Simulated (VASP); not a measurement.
LaAs in VASP 6.6.1, single-point calculation

INCAR

```
LREAL = .FALSE.
NSW = 0
EDIFF = 0.0001
ENCUT = 520
PREC = Accurate
NELM = 120
ISMEAR = -1
ISIF = 2
NBANDS = 15
GGA = PE
SIGMA = 0.02
IBRION = -1
LWAVE = .FALSE.
LCHARG = .FALSE.
LASPH = .TRUE.
```

KPOINTS

```
KPOINTS created by Atomic Simulation Environment
0
Gamma
6 6 6
0 0 0
```

POSCAR

```
La As
 1.0000000000000000
     0.0000000000000000    3.3661302446999999    3.4603535442000002
     3.3661302446999999    0.0000000000000000    3.4603535442000002
     3.3661302446999999    3.3661302446999999    0.0000000000000000
 La  As
   1   1
Cartesian
  0.0000000000000000  0.0000000000000000  0.0000000000000000
  1.6830651223499999  1.6830651223499999  1.7301767721000001
```

The recommended PBE PAW datasets give the neutral cell 16 valence electrons.

Command

```
mpirun -np 1 vasp_std
```

Predict the outcome of this run.

It converged. Results: gap between bands v and c on the k mesh 1.40 eV; least direct gap on the k mesh 1.40 eV; pressure 0.2 GPa. Band v is the last that the valence electrons fill when counted band by band, and c is the next.

OSZICAR

```
N       E                     dE             d eps       ncg     rms          rms(c)
DAV:   1     0.141234156615E+03    0.14123E+03   -0.55124E+03   900   0.119E+03
DAV:   2     0.389701069068E+01   -0.13734E+03   -0.12683E+03  1185   0.184E+02
DAV:   3    -0.116588264669E+02   -0.15556E+02   -0.15314E+02  1233   0.104E+02
DAV:   4    -0.123915300298E+02   -0.73270E+00   -0.73058E+00  1749   0.176E+01
DAV:   5    -0.124068109550E+02   -0.15281E-01   -0.15276E-01  1192   0.256E+00    0.389E+00
DAV:   6    -0.117712508320E+02    0.63556E+00   -0.18690E+00  1462   0.539E+00    0.220E+00
DAV:   7    -0.117133545316E+02    0.57896E-01   -0.31426E-01  1578   0.284E+00    0.105E+00
DAV:   8    -0.117258598573E+02   -0.12505E-01   -0.60786E-02  1584   0.219E+00    0.321E-01
DAV:   9    -0.117280421356E+02   -0.21823E-02   -0.17511E-02  1776   0.131E+00    0.144E-01
DAV:  10    -0.117276026601E+02    0.43948E-03   -0.33827E-03  1432   0.381E-01    0.718E-02
DAV:  11    -0.117278079843E+02   -0.20532E-03   -0.34927E-04  1181   0.109E-01    0.934E-03
DAV:  12    -0.117278197192E+02   -0.11735E-04   -0.20129E-05   856   0.376E-02
   1 F= -.11727820E+02 E0= -.11727820E+02  d E =-.855085E-12
```

Standard output (part)

```
POSCAR found type information on POSCAR LaAs
 POSCAR found :  2 types and       2 ions
 LDA part: xc-table for (Slater+PW92), standard interpolation
 POSCAR, INCAR and KPOINTS ok, starting setup
 WAVECAR not read
 entering main loop
```

On sound settings PBE gives a gap of 1.40 eV on its mesh and a pressure of 0.2 GPa for the intended cell.

The VASP run behind this (2 atoms in its input) needed 24 s of wall time on one MPI rank of Intel Xeon Platinum 8488C. The host was shared with other jobs.
